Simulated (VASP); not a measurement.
# SrTiO3 (Tausonite): structure and properties in VASP, part 4 of 11

How well does PBE reproduce what experiment finds for SrTiO3 (Tausonite)? The cell is relaxed first, and properties follow on it. The start is a cell from a database of measured crystal structures.

VASP 6.6.1, plane waves and PAW; the level of theory is named at each step.

Still holding for the runs below: With imaginary modes the cell is no minimum, so the ionic parts of its dielectric, piezoelectric and elastic tensors have no meaning.

So far, gap on the k-mesh (eV): step 2 (full relaxation (PBE)) 1.86; step 4 (density, ELF and potential (PBE)) 1.86; step 6 (density of states (PBE)) 1.80.

### 7. Zone-centre phonons (PBE)

Level of this step: PBE; plane waves and PAW (Sr_sv, Ti_sv, O) (VASP).

Zone-centre modes test whether the atoms sit at a minimum within this cell. IBRION = 8 takes the force constants from linear response, which needs tightly converged orbitals.

File INCAR:

```
SYSTEM = SrTiO3
PREC = Accurate
ENCUT = 520
EDIFF = 1E-08
NELM = 100
ISMEAR = 0
SIGMA = 0.05
LREAL = .FALSE.
ALGO = Normal
GGA = PE
NBANDS = 26
LORBIT = 11
LWAVE = .FALSE.
LCHARG = .FALSE.
KPAR = 4
IBRION = 8
LEPSILON = .TRUE.
ISIF = 2
```

File POSCAR:

```
SrTiO3
1.0
    3.9410981966      0.0000000000      0.0000000000
    0.0000000000      3.9410981966      0.0000000000
    0.0000000000      0.0000000000      3.9410981966
Sr Ti O
1 1 3
Direct
    0.5000000000      0.5000000000      0.5000000000
    0.0000000000      0.0000000000      0.0000000000
    0.5000000000      0.0000000000      0.0000000000
    0.0000000000      0.5000000000      0.0000000000
    0.0000000000      0.0000000000      0.5000000000
```

File KPOINTS:

```
Automatic mesh
0
Gamma
7 7 7
0 0 0
```

PAW data sets: Sr_sv, Ti_sv and O (PBE family, release 64).

Run with:

```
> mpirun -np 4 vasp_std
```

The program printed:

```text
[... set-up lines as in an earlier step ...]
 entering main loop
       N       E                     dE             d eps       ncg     rms          rms(c)
[... 14 cycles as in an earlier step ...]
DAV:  15    -0.401032306794E+02   -0.50299E-05   -0.59570E-05  1346   0.539E-02    0.286E-02
DAV:  16    -0.401032227391E+02    0.79402E-05   -0.42481E-05  1454   0.558E-02    0.155E-02
DAV:  17    -0.401032229773E+02   -0.23818E-06   -0.72556E-06  1316   0.272E-02    0.147E-02
DAV:  18    -0.401032229145E+02    0.62785E-07   -0.78442E-07  1318   0.733E-03    0.105E-02
DAV:  19    -0.401032227597E+02    0.15482E-06   -0.51237E-07  1226   0.491E-03    0.383E-03
DAV:  20    -0.401032227468E+02    0.12891E-07   -0.29629E-07  1544   0.670E-03    0.176E-03
DAV:  21    -0.401032226360E+02    0.11081E-06   -0.64977E-08  1324   0.256E-03    0.566E-04
DAV:  22    -0.401032225970E+02    0.38986E-07   -0.59131E-09   626   0.601E-04    0.228E-04
DAV:  23    -0.401032225929E+02    0.41246E-08   -0.16348E-09   624   0.270E-04
   1 F= -.40103223E+02 E0= -.40103223E+02  d E =-.169927E-15
 Linear response reoptimize wavefunctions to high precision
DAV:   1    -0.401032226017E+02   -0.87994E-08   -0.96469E-10   624   0.227E-04
DAV:   2    -0.401032226017E+02    0.95497E-11   -0.30337E-10   620   0.120E-04
 Linear response G [H, r] |phi>, progress :
  Direction:   1
       N       E                     dE             d eps       ncg     rms
RMM:   1    -0.167912483670E+03   -0.16791E+03   -0.24947E+03  1526   0.682E+02
RMM:   2    -0.135021531634E+03    0.32891E+02   -0.95767E+01  1844   0.647E+01
RMM:   3    -0.137524881630E+03   -0.25033E+01   -0.24288E+01  2428   0.211E+01
RMM:   4    -0.138293354717E+03   -0.76847E+00   -0.76929E+00  2592   0.986E+00
RMM:   5    -0.138570356504E+03   -0.27700E+00   -0.27387E+00  2651   0.551E+00
RMM:   6    -0.138706849803E+03   -0.13649E+00   -0.14956E+00  2669   0.335E+00
RMM:   7    -0.138766866260E+03   -0.60016E-01   -0.71246E-01  2696   0.215E+00
RMM:   8    -0.138792654044E+03   -0.25788E-01   -0.42477E-01  2700   0.144E+00
RMM:   9    -0.138803676409E+03   -0.11022E-01   -0.16584E-01  2679   0.994E-01
RMM:  10    -0.138813639423E+03   -0.99630E-02    0.12027E-02  2665   0.713E-01
RMM:  11    -0.138820286443E+03   -0.66470E-02   -0.17455E-02  2612   0.513E-01
RMM:  12    -0.138825422871E+03   -0.51364E-02    0.37232E-02  2560   0.387E-01
RMM:  13    -0.138828184268E+03   -0.27614E-02    0.26440E-02  2546   0.294E-01
RMM:  14    -0.138830944680E+03   -0.27604E-02    0.16628E-02  2512   0.234E-01
RMM:  15    -0.138831412926E+03   -0.46825E-03    0.38662E-02  2502   0.185E-01
RMM:  16    -0.138833621352E+03   -0.22084E-02    0.18500E-02  2484   0.145E-01
RMM:  17    -0.138832926982E+03    0.69437E-03    0.32874E-02  2479   0.122E-01
RMM:  18    -0.138834279296E+03   -0.13523E-02    0.60238E-03  2461   0.105E-01
RMM:  19    -0.138833872838E+03    0.40646E-03    0.27027E-02  2451   0.904E-02
RMM:  20    -0.138834873331E+03   -0.10005E-02    0.10236E-02  2439   0.794E-02
RMM:  21    -0.138834669634E+03    0.20370E-03    0.17090E-02  2445   0.712E-02
RMM:  22    -0.138835226020E+03   -0.55639E-03    0.74047E-03  2406   0.647E-02
RMM:  23    -0.138835076732E+03    0.14929E-03    0.14321E-02  2419   0.593E-02
RMM:  24    -0.138835519729E+03   -0.44300E-03    0.37882E-03  2392   0.551E-02
RMM:  25    -0.138835323350E+03    0.19638E-03    0.10404E-02  2401   0.516E-02
RMM:  26    -0.138835683984E+03   -0.36063E-03    0.17449E-03  2374   0.486E-02
RMM:  27    -0.138835507313E+03    0.17667E-03    0.79352E-03  2376   0.461E-02
RMM:  28    -0.138835818551E+03   -0.31124E-03   -0.44440E-05  2371   0.439E-02
RMM:  29    -0.138835648472E+03    0.17008E-03    0.57625E-03  2363   0.421E-02
RMM:  30    -0.138835907459E+03   -0.25899E-03   -0.16645E-03  2342   0.405E-02
RMM:  31    -0.138835764704E+03    0.14275E-03    0.39375E-03  2345   0.392E-02
RMM:  32    -0.138835957267E+03   -0.19256E-03   -0.28019E-03  2326   0.379E-02
RMM:  33    -0.138835832308E+03    0.12496E-03    0.24862E-03  2314   0.369E-02
 Linear response G [H, r] |phi>, progress :
  Direction:   2
       N       E                     dE             d eps       ncg     rms
RMM:   1    -0.163290597779E+03   -0.16329E+03   -0.19827E+03  1506   0.699E+02
RMM:   2    -0.147685997284E+03    0.15605E+02   -0.10122E+02  1864   0.665E+01
RMM:   3    -0.151703890401E+03   -0.40179E+01   -0.31463E+01  2496   0.220E+01
RMM:   4    -0.152527712110E+03   -0.82382E+00   -0.88953E+00  2673   0.107E+01
RMM:   5    -0.152815802813E+03   -0.28809E+00   -0.30692E+00  2697   0.608E+00
RMM:   6    -0.152964290465E+03   -0.14849E+00   -0.17064E+00  2712   0.366E+00
RMM:   7    -0.153028209495E+03   -0.63919E-01   -0.77995E-01  2726   0.238E+00
RMM:   8    -0.153060370447E+03   -0.32161E-01   -0.45598E-01  2734   0.159E+00
RMM:   9    -0.153071716748E+03   -0.11346E-01   -0.10529E-01  2707   0.113E+00
RMM:  10    -0.153086389964E+03   -0.14673E-01   -0.31881E-01  2674   0.807E-01
RMM:  11    -0.153093513221E+03   -0.71233E-02   -0.17471E-01  2626   0.586E-01
RMM:  12    -0.153100481477E+03   -0.69683E-02   -0.11574E-01  2613   0.435E-01
RMM:  13    -0.153106699043E+03   -0.62176E-02   -0.13663E-01  2581   0.330E-01
RMM:  14    -0.153106908591E+03   -0.20955E-03   -0.68087E-02  2550   0.247E-01
RMM:  15    -0.153110042266E+03   -0.31337E-02   -0.52023E-02  2549   0.192E-01
RMM:  16    -0.153106914574E+03    0.31277E-02   -0.40376E-02  2529   0.156E-01
RMM:  17    -0.153110064437E+03   -0.31499E-02    0.98367E-03  2495   0.130E-01
RMM:  18    -0.153109561765E+03    0.50267E-03   -0.12316E-02  2499   0.110E-01
RMM:  19    -0.153110034779E+03   -0.47301E-03   -0.84442E-03  2483   0.950E-02
RMM:  20    -0.153110332282E+03   -0.29750E-03   -0.32630E-03  2473   0.823E-02
RMM:  21    -0.153110888221E+03   -0.55594E-03    0.36145E-03  2471   0.723E-02
RMM:  22    -0.153110635949E+03    0.25227E-03    0.31604E-03  2472   0.644E-02
RMM:  23    -0.153110960600E+03   -0.32465E-03    0.90394E-03  2457   0.578E-02
RMM:  24    -0.153111091339E+03   -0.13074E-03    0.78384E-03  2428   0.536E-02
RMM:  25    -0.153110867775E+03    0.22356E-03    0.14942E-02  2422   0.503E-02
RMM:  26    -0.153111174206E+03   -0.30643E-03    0.11028E-02  2396   0.475E-02
RMM:  27    -0.153110969796E+03    0.20441E-03    0.18756E-02  2403   0.452E-02
RMM:  28    -0.153111346373E+03   -0.37658E-03    0.13121E-02  2384   0.432E-02
RMM:  29    -0.153111070924E+03    0.27545E-03    0.17480E-02  2348   0.414E-02
RMM:  30    -0.153111480781E+03   -0.40986E-03    0.15782E-02  2331   0.399E-02
RMM:  31    -0.153111206465E+03    0.27432E-03    0.20787E-02  2332   0.385E-02
[...]
N       E                     dE             d eps       ncg     rms          rms(c)
RMM:   1    -0.809682722290E+00   -0.80968E+00    0.41138E+00  2216   0.939E+01
RMM:   2    -0.780769236329E+00    0.28913E-01   -0.15267E-01  3465   0.300E+00    0.268E-01
RMM:   3    -0.778879548446E+00    0.18897E-02   -0.27084E-02  4133   0.748E-01    0.140E-01
RMM:   4    -0.778685605248E+00    0.19394E-03   -0.14309E-02  4646   0.371E-01    0.309E-02
RMM:   5    -0.779456928174E+00   -0.77132E-03   -0.16324E-03  4918   0.141E-01    0.185E-02
RMM:   6    -0.780288531187E+00   -0.83160E-03   -0.21244E-04  4698   0.620E-02    0.550E-03
RMM:   7    -0.780411871529E+00   -0.12334E-03   -0.76127E-05  4914   0.315E-02    0.265E-03
RMM:   8    -0.780387981422E+00    0.23890E-04   -0.34233E-05  4998   0.185E-02    0.153E-03
RMM:   9    -0.780403972164E+00   -0.15991E-04   -0.17078E-05  4997   0.112E-02    0.821E-04
RMM:  10    -0.780394263558E+00    0.97086E-05   -0.11038E-05  5003   0.754E-03    0.252E-04
RMM:  11    -0.780389062431E+00    0.52011E-05   -0.61709E-06  5128   0.528E-03    0.196E-04
RMM:  12    -0.780390154581E+00   -0.10922E-05   -0.48865E-06  5103   0.392E-03    0.141E-04
RMM:  13    -0.780392519610E+00   -0.23650E-05   -0.50971E-06  5005   0.310E-03    0.525E-05
RMM:  14    -0.780391574331E+00    0.94528E-06   -0.30154E-06  5199   0.256E-03    0.543E-05
RMM:  15    -0.780391725496E+00   -0.15117E-06   -0.36165E-06  5300   0.219E-03    0.722E-05
RMM:  16    -0.780391657323E+00    0.68173E-07   -0.29121E-06  5016   0.195E-03    0.175E-04
RMM:  17    -0.780391552782E+00    0.10454E-06   -0.27802E-06  5020   0.177E-03    0.130E-04
RMM:  18    -0.780391666140E+00   -0.11336E-06   -0.28191E-06  5010   0.164E-03    0.677E-05
RMM:  19    -0.780391691887E+00   -0.25746E-07   -0.25767E-06  5161   0.152E-03    0.450E-05
RMM:  20    -0.780391752670E+00   -0.60783E-07   -0.23846E-06  5256   0.143E-03    0.681E-05
RMM:  21    -0.780391917635E+00   -0.16497E-06   -0.21774E-06  4921   0.137E-03    0.328E-05
RMM:  22    -0.780391946216E+00   -0.28581E-07   -0.21745E-06  5208   0.130E-03    0.454E-05
RMM:  23    -0.780392014854E+00   -0.68638E-07   -0.17815E-06  5277   0.125E-03    0.534E-05
RMM:  24    -0.780392071545E+00   -0.56690E-07   -0.18725E-06  5370   0.120E-03    0.569E-05
RMM:  25    -0.780392084003E+00   -0.12458E-07   -0.19503E-06  5238   0.117E-03    0.662E-05
RMM:  26    -0.780392127819E+00   -0.43816E-07   -0.16666E-06  5253   0.114E-03    0.673E-05
RMM:  27    -0.780392170281E+00   -0.42462E-07   -0.15190E-06  5364   0.111E-03    0.696E-05
RMM:  28    -0.780392202148E+00   -0.31866E-07   -0.14411E-06  5265   0.109E-03    0.735E-05
 first order change of Fermi-energy  -0.31898E-02
 force on displaced ion       2 direction 1 :  -0.755   0.000  -0.000
 Born effective charge ion    2 direction 1 :   7.388   0.000   0.000
 Linear response progress:
  Degree of freedom:   3/  4
       N       E                     dE             d eps       ncg     rms          rms(c)
RMM:   1    -0.382704128157E+00   -0.38270E+00    0.25001E-01  4422   0.334E+00
RMM:   2    -0.371659616648E+00    0.11045E-01   -0.16599E-02  3901   0.809E-01    0.170E-01
RMM:   3    -0.373996945280E+00   -0.23373E-02   -0.66401E-03  4165   0.325E-01    0.909E-02
RMM:   4    -0.376237309070E+00   -0.22404E-02   -0.26775E-03  4215   0.219E-01    0.307E-02
RMM:   5    -0.376620379601E+00   -0.38307E-03   -0.63089E-04  4867   0.944E-02    0.101E-02
RMM:   6    -0.376688142145E+00   -0.67763E-04   -0.23203E-04  4947   0.455E-02    0.571E-03
RMM:   7    -0.376677722205E+00    0.10420E-04   -0.53595E-05  4842   0.241E-02    0.221E-03
RMM:   8    -0.376663413561E+00    0.14309E-04   -0.28839E-05  4745   0.140E-02    0.547E-04
RMM:   9    -0.376666729204E+00   -0.33156E-05   -0.14992E-05  5108   0.789E-03    0.526E-04
RMM:  10    -0.376670262467E+00   -0.35333E-05    0.11031E-07  4827   0.496E-03    0.180E-04
RMM:  11    -0.376668909120E+00    0.13533E-05   -0.34928E-06  5009   0.308E-03    0.127E-04
RMM:  12    -0.376668825196E+00    0.83924E-07   -0.13147E-06  5139   0.203E-03    0.134E-04
RMM:  13    -0.376668892420E+00   -0.67224E-07   -0.10465E-06  5310   0.140E-03    0.174E-04
RMM:  14    -0.376667097669E+00    0.17948E-05    0.18234E-07  4851   0.111E-03    0.256E-04
RMM:  15    -0.376666610832E+00    0.48684E-06   -0.40455E-07  4832   0.899E-04    0.412E-04
RMM:  16    -0.376668222888E+00   -0.16121E-05    0.47675E-07  4598   0.839E-04    0.210E-04
RMM:  17    -0.376668575115E+00   -0.35223E-06   -0.23373E-07  5050   0.678E-04    0.189E-04
RMM:  18    -0.376670492383E+00   -0.19173E-05    0.31057E-07  4660   0.762E-04    0.167E-04
RMM:  19    -0.376673370354E+00   -0.28780E-05   -0.32836E-07  5102   0.838E-04    0.511E-04
RMM:  20    -0.376673428650E+00   -0.58296E-07    0.67569E-08  5102   0.576E-04    0.517E-04
RMM:  21    -0.376672978971E+00    0.44968E-06   -0.18715E-07  4763   0.558E-04    0.457E-04
RMM:  22    -0.376672757149E+00    0.22182E-06    0.25467E-08  5005   0.535E-04    0.428E-04
RMM:  23    -0.376672614611E+00    0.14254E-06   -0.20370E-07  5038   0.521E-04    0.408E-04
RMM:  24    -0.376671366943E+00    0.12477E-05    0.50966E-08  5364   0.608E-04    0.253E-04
RMM:  25    -0.376670697834E+00    0.66911E-06   -0.14153E-07  5233   0.549E-04    0.172E-04
RMM:  26    -0.376670290967E+00    0.40687E-06   -0.29733E-08  5075   0.528E-04    0.119E-04
RMM:  27    -0.376670159208E+00    0.13176E-06   -0.95629E-08  5213   0.507E-04    0.103E-04
RMM:  28    -0.376669900934E+00    0.25827E-06   -0.66945E-08  5122   0.510E-04    0.691E-05
RMM:  29    -0.376669634946E+00    0.26599E-06   -0.97408E-08  5161   0.509E-04    0.351E-05
RMM:  30    -0.376669536677E+00    0.98270E-07   -0.28690E-08  5303   0.499E-04    0.228E-05
RMM:  31    -0.376669443770E+00    0.92906E-07   -0.19498E-07  5236   0.495E-04    0.113E-05
RMM:  32    -0.376669394069E+00    0.49701E-07    0.15231E-08  5320   0.493E-04    0.421E-06
RMM:  33    -0.376669384747E+00    0.93214E-08   -0.28171E-07  5397   0.490E-04    0.315E-06
RMM:  34    -0.376669384079E+00    0.66840E-09    0.12805E-08  5136   0.488E-04    0.292E-06
 first order change of Fermi-energy   0.81354E-03
 force on displaced ion       3 direction 1 :  -9.672  -0.000  -0.000
 Born effective charge ion    3 direction 1 :  -5.885   0.000   0.000
 Linear response progress:
  Degree of freedom:   4/  4
       N       E                     dE             d eps       ncg     rms          rms(c)
RMM:   1    -0.374230440244E+00   -0.37423E+00    0.22859E-01  6559   0.281E+00
RMM:   2    -0.366760449157E+00    0.74700E-02   -0.15891E-02  6102   0.496E-01    0.156E-01
RMM:   3    -0.368454727509E+00   -0.16943E-02   -0.24579E-03  6725   0.189E-01    0.863E-02
RMM:   4    -0.370214218894E+00   -0.17595E-02   -0.92394E-04  6625   0.134E-01    0.190E-02
RMM:   5    -0.370248293827E+00   -0.34075E-04   -0.29448E-04  7952   0.544E-02    0.760E-03
RMM:   6    -0.370294729078E+00   -0.46435E-04   -0.10794E-04  8260   0.289E-02    0.440E-03
RMM:   7    -0.370286452384E+00    0.82767E-05   -0.47449E-05  8341   0.183E-02    0.329E-03
RMM:   8    -0.370297813744E+00   -0.11361E-04   -0.31840E-05  8207   0.131E-02    0.120E-03
RMM:   9    -0.370302644725E+00   -0.48310E-05   -0.47117E-05  8341   0.936E-03    0.416E-04
RMM:  10    -0.370303628170E+00   -0.98345E-06   -0.11553E-05  8558   0.688E-03    0.697E-04
RMM:  11    -0.370304698304E+00   -0.10701E-05   -0.14412E-05  8590   0.501E-03    0.781E-04
RMM:  12    -0.370305006489E+00   -0.30819E-06   -0.47487E-06  8691   0.377E-03    0.113E-03
RMM:  13    -0.370305024130E+00   -0.17641E-07   -0.41410E-06  8427   0.291E-03    0.140E-03
RMM:  14    -0.370305609662E+00   -0.58553E-06   -0.25392E-06  8534   0.237E-03    0.150E-03
RMM:  15    -0.370305871481E+00   -0.26182E-06   -0.31794E-06  8313   0.196E-03    0.139E-03
RMM:  16    -0.370306242013E+00   -0.37053E-06   -0.78217E-07  8559   0.163E-03    0.129E-03
 first order change of Fermi-energy   0.38992E-02
 force on displaced ion       3 direction 2 :   0.000  -4.063   0.000
 Born effective charge ion    3 direction 2 :   0.000  -2.025   0.000
 Born effective charges drift removed
 Linear response finished
```

Elapsed: 4.4 min, on 4 MPI ranks of Intel Xeon 6975P-C (Granite Rapids), shared host; peak memory 2 GiB.

[end of part 4 of 11]

[Lines on the potential files, build, host, timing and source positions are cut from VASP's logs without a mark.]

[Logs are printed without paths, hosts, clocks, repeated set-up lines and the standing remarks that a program may print on its own settings, such as how far it seeks lower states.]

[Hosts, paths, dates, database ids (printed as entryN), source tags and the programs' standing remarks are cut or masked in the printed files.]

[A measured line is paired with the nearest computed mode of its activity, which favours agreement.]

[In band tables of VASP the shares of atoms and orbitals are scaled to a sum of 1 inside the atoms' spheres.]
